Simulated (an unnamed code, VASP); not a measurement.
# TeMoS: VASP beside the unnamed code, part 2 of 2

One calculation is typed for both programs; each brings its own data sets and cutoff. How far apart do they land?  The structure shown is the end of the VASP relaxation below.

VASP 6.6.1 and the unnamed code.

So far: The starting structure; VASP: relaxation, PBE; the unnamed code: single point, PBE; Comparison.

### 5. The unnamed code: band structure, PBE

Level of this step: the unnamed code beside VASP: Kohn-Sham DFT, plane waves, PBE (unnamed code).

Levels along a path test the potential and the projectors away from the mesh points.

input.yaml

```yaml
crystal:
  lattice:
    - [3.71441726, 0.0, 0.0]
    - [-1.85720863, 3.2167797074, 0.0]
    - [0.0, 0.0, 12.0]
  atoms:
    - { symbol: Mo, position: [0.3333333333, 0.6666666667, 0.5121155721] }
    - { symbol: S, position: [0.6666666667, 0.3333333333, 0.6248075222] }
    - { symbol: Te, position: [0.6666666667, 0.3333333333, 0.3630769056] }
hamiltonian:
  xc: pbe
  pseudopotentials: { kind: paw }
kpoints:
  mp_grid: { grid: [9, 9, 1] }
  band_path:
    path:
      - [0.0, 0.0, 0.0]
      - [0.13636, 0.0, 0.0]
      - [0.31818, 0.0, 0.0]
      - [0.5, 0.0, 0.0]
      - [0.4697, 0.06061, 0.0]
      - [0.40909, 0.18182, 0.0]
      - [0.34848, 0.30303, 0.0]
      - [0.30303, 0.30303, 0.0]
      - [0.18182, 0.18182, 0.0]
      - [0.06061, 0.06061, 0.0]
      - [0.0, 0.0, 0.0]
      - [0.0, 0.0, 0.18182]
      - [0.0, 0.0, 0.36364]
      - [0.0, 0.0, 0.5]
      - [0.13636, 0.0, 0.5]
      - [0.31818, 0.0, 0.5]
      - [0.5, 0.0, 0.5]
      - [0.4697, 0.06061, 0.5]
      - [0.40909, 0.18182, 0.5]
      - [0.34848, 0.30303, 0.5]
      - [0.30303, 0.30303, 0.5]
      - [0.18182, 0.18182, 0.5]
      - [0.06061, 0.06061, 0.5]
      - [0.5, 0.0, 0.5]
      - [0.5, 0.0, 0.31818]
      - [0.5, 0.0, 0.13636]
      - [0.5, 0.0, 0.0]
      - [0.33333, 0.33333, 0.13636]
      - [0.33333, 0.33333, 0.31818]
      - [0.33333, 0.33333, 0.5]
    npoints: 1
scf:
  occupations: { method: gaussian, width: 0.01 }
  n_extra_bands: 7
output:
  forces: true
  eigenvalues: true
```

On the command line:

```bash
dft run input.yaml --threads 2 --pin off --max-ram 4608MiB --backend cpu --events-out ev --progress --plain --runs-dir out
```

Numbers of over 12 decimals in the logs are rounded to 6 here.

The program printed:

```text
[...]
Crystal: 3 atoms, lattice volume = 143.382 Å³
Basis set: ecut = 420 eV, 2801 PW (Γ), exchange–correlation on 50×50×162 points (8 copies of the dense FFT grid, shifted against one another)
Bands: 25, of which v1, the nominal top of the filled ones, is band 18 counted from 1 (17 counted from 0)
Symmetry: 6 space group operations
[...]
k-points: 12 of 81 (time reversal used)
[...]
max |Σ_I F_I| component: 6.76e-5 eV/Å
--- Band table (eV; the first three rows and the last of 12) ---
  k-point 0: bands = [... 14 lower, 0.8524, 0.8524, 1.0199, 2.9364, 4.2917, 4.2917, 4.8711, 4.8711, ... 3 higher]
  k-point 1: bands = [... 14 lower, 0.4709, 0.7258, 1.2254, 2.7298, 4.0761, 4.3846, 4.4605, 4.7324, ... 3 higher]
  k-point 2: bands = [... 14 lower, -0.2386, 0.5445, 1.2311, 2.2031, 3.7380, 4.0250, 4.3477, 4.9760, ... 3 higher]
  k-point 11: bands = [... 14 lower, -1.0799, -0.2992, 0.9335, 1.7973, 2.5931, 4.2587, 4.5990, 5.3382, ... 3 higher]
[key lines of the parts left out:]
SCF converged after 10 iterations
Free energy (F): -12838.905784 eV
Fermi energy:    2.736684 eV
```

Run time: 5.3 s. Hardware: 2 threads of Arm Neoverse V1, shared host; peak memory 0.38 GiB; 10 s of CPU time.

### 6. VASP: band structure, PBE

The same cell, functional, mesh and smearing now go to VASP, with its own data sets and cutoff.

INCAR

```
SYSTEM = TeMoS
PREC = Accurate
ENCUT = 370
EDIFF = 1E-08
NELM = 100
ISMEAR = 0
SIGMA = 0.01
LREAL = .FALSE.
ALGO = Normal
GGA = PE
NBANDS = 19
LASPH = .TRUE.
LORBIT = 11
LWAVE = .TRUE.
LCHARG = .FALSE.
KPAR = 8
```

POSCAR

```
TeMoS
1.0
    3.7144172600      0.0000000000      0.0000000000
   -1.8572086300      3.2167797074      0.0000000000
    0.0000000000      0.0000000000     12.0000000000
Mo S Te
1 1 1
Direct
    0.3333333333      0.6666666667      0.5121155721
    0.6666666667      0.3333333333      0.6248075222
    0.6666666667      0.3333333333      0.3630769056
```

KPOINTS

```
Automatic mesh
0
Gamma
9 9 1
0 0 0
```

KPOINTS_OPT

```
Line mode
12
Line-mode
Reciprocal
  0.00000000   0.00000000   0.00000000 GAMMA
  0.50000000   0.00000000   0.00000000 M

  0.50000000   0.00000000   0.00000000 M
  0.33333333   0.33333333   0.00000000 K

  0.33333333   0.33333333   0.00000000 K
  0.00000000   0.00000000   0.00000000 GAMMA

  0.00000000   0.00000000   0.00000000 GAMMA
  0.00000000   0.00000000   0.50000000 A

  0.00000000   0.00000000   0.50000000 A
  0.50000000   0.00000000   0.50000000 L

  0.50000000   0.00000000   0.50000000 L
  0.33333333   0.33333333   0.50000000 H

  0.33333333   0.33333333   0.50000000 H
  0.00000000   0.00000000   0.50000000 A

  0.50000000   0.00000000   0.50000000 L
  0.50000000   0.00000000   0.00000000 M

  0.33333333   0.33333333   0.00000000 K
  0.33333333   0.33333333   0.50000000 H
```

PAW data sets: Mo_sv_GW, S_GW and Te_GW (PBE family, release 64).

On the command line:

```bash
mpirun -np 8 vasp_std
```

The program printed:

```text
[banner, memory and clock lines left out]
running    8 mpi-ranks, on    1 nodes
[...]
[... a notice as in an earlier step ...]

 LDA part: xc-table for (Slater+PW92), standard interpolation
 POSCAR, INCAR and KPOINTS ok, starting setup
[...]
entering main loop
       N       E                     dE             d eps       ncg     rms          rms(c)
DAV:   1     0.166417016882E+03    0.16642E+03   -0.10909E+04   560   0.879E+02
DAV:   2    -0.490583831005E+01   -0.17132E+03   -0.16797E+03   634   0.332E+02
DAV:   3    -0.228951670874E+02   -0.17989E+02   -0.17827E+02   704   0.998E+01
DAV:   4    -0.237422240402E+02   -0.84706E+00   -0.84039E+00   880   0.235E+01
[...]
DAV:  20    -0.198458862357E+02   -0.22623E-07   -0.27959E-08   613   0.975E-04    0.128E-04
DAV:  21    -0.198458862597E+02   -0.24008E-07   -0.87818E-09   435   0.525E-04    0.495E-05
DAV:  22    -0.198458862650E+02   -0.52460E-08   -0.10294E-09   360   0.284E-04
   1 F= -.19845886E+02 E0= -.19845755E+02  d E =-.261735E-03
 Start KPOINTS_OPT (optional k-point list driver)
k-point batch [1-12\108]
       N       E                     dE             ncg
DAV:   1    -0.250763763362E+04   -0.66184E+04      568
DAV:   2    -0.456989286309E+04   -0.20623E+04      680
DAV:   3    -0.480624649358E+04   -0.23635E+03      720
DAV:   4    -0.481663479876E+04   -0.10388E+02      792
[...]
DAV:   8    -0.481677065611E+04   -0.42948E-05      690
DAV:   9    -0.481677065628E+04   -0.17294E-06      742
DAV:  10    -0.481677065629E+04   -0.72387E-08      538
[...]
k-point batch [97-108\108]
       N       E                     dE             ncg
DAV:   1    -0.299953925878E+04   -0.12375E+05      608
DAV:   2    -0.469509456921E+04   -0.16956E+04      700
DAV:   3    -0.485859249209E+04   -0.16350E+03      744
DAV:   4    -0.486546247950E+04   -0.68700E+01      752
[...]
DAV:   9    -0.486558914853E+04   -0.28086E-06      609
DAV:  10    -0.486558914856E+04   -0.22043E-07      570
DAV:  11    -0.486558914856E+04   -0.19018E-08      454
 writing wavefunctions
```

OUTCAR, selected parts (step 6):

```text
  Total       -6.4840057     -6.4840057     -0.0777210      0.0000000      0.0000000      0.0000000
  in kB      -72.4537240    -72.4537240     -0.8684719      0.0000000      0.0000000      0.0000000
  external PRESSURE =     -48.5919733 kB  Pullay stress =       0.0000000 kB

 POSITION                                       TOTAL-FORCE (eV/Angst)
 -----------------------------------------------------------------------------------
     -0.00000      2.14452      6.14539        -0.000000     -0.000000     -0.052337
      1.85721      1.07226      7.49769         0.000000      0.000000      0.034536
      1.85721      1.07226      4.35692         0.000000      0.000000      0.017801
 -----------------------------------------------------------------------------------
    total drift:                                0.000001     -0.000000     -0.000546

  FREE ENERGIE OF THE ION-ELECTRON SYSTEM (eV)
  ---------------------------------------------------
  free  energy   TOTEN  =       -19.8458862650 eV

  energy  without entropy=      -19.8456245297  energy(sigma->0) =      -19.84575540

[... 3 further parts left out ...]
[key lines of the parts left out:]
E-fermi :   0.9528
```

### 7. Comparison

What differs besides the data sets and the points named for the pairs above, as far as they apply: the cutoff is 420 eV in the unnamed code and 370 eV in VASP. Total energies have different zeros and are not compared.

Forces (eV/Å; atoms numbered as in POSCAR):

```tsv
atom	unnamed code x, y, z	VASP x, y, z
Mo1	0.000, 0.000, -0.037	0.000, 0.000, -0.052
S2	0.000, 0.000, 0.028	0.000, 0.000, 0.035
Te3	0.000, 0.000, 0.009	0.000, 0.000, 0.018
```

The forces differ by 6.4 meV/Å r.m.s., which is 29.5 % of the r.m.s. force of 0.02 eV/Å (both taken over all components). Levels from 3 eV below to 2 eV above the Fermi level differ by 3 meV r.m.s. and 6 meV at most; each VASP level is matched to the nearest of the unnamed code, which flatters the figure a little.

### 8. Results

| Item | Value |
| --- | --- |
| r.m.s. force difference (single point, PBE) | 4.8 meV/Å |
| r.m.s. difference of levels near the Fermi level (band structure, PBE) | 2.6 meV |
| r.m.s. force difference (band structure, PBE) | 6.4 meV/Å |

In words: The r.m.s. force difference is 6.4 meV/Å (band structure, PBE), within the 12 meV/Å picked in this series as the mark of a large difference. Differences of this kind measure data sets and numerical settings, not the functional's error against experiment.

[Lines on the potential files, build, host, timing and source positions are cut from VASP's logs without a mark.]

[Logs are printed without paths, hosts, clocks, repeated set-up lines and the standing remarks that a program may print on its own settings, such as how far it seeks lower states.]

[Hosts, paths, dates, database ids (printed as entryN), source tags and the programs' standing remarks are cut or masked in the printed files.]
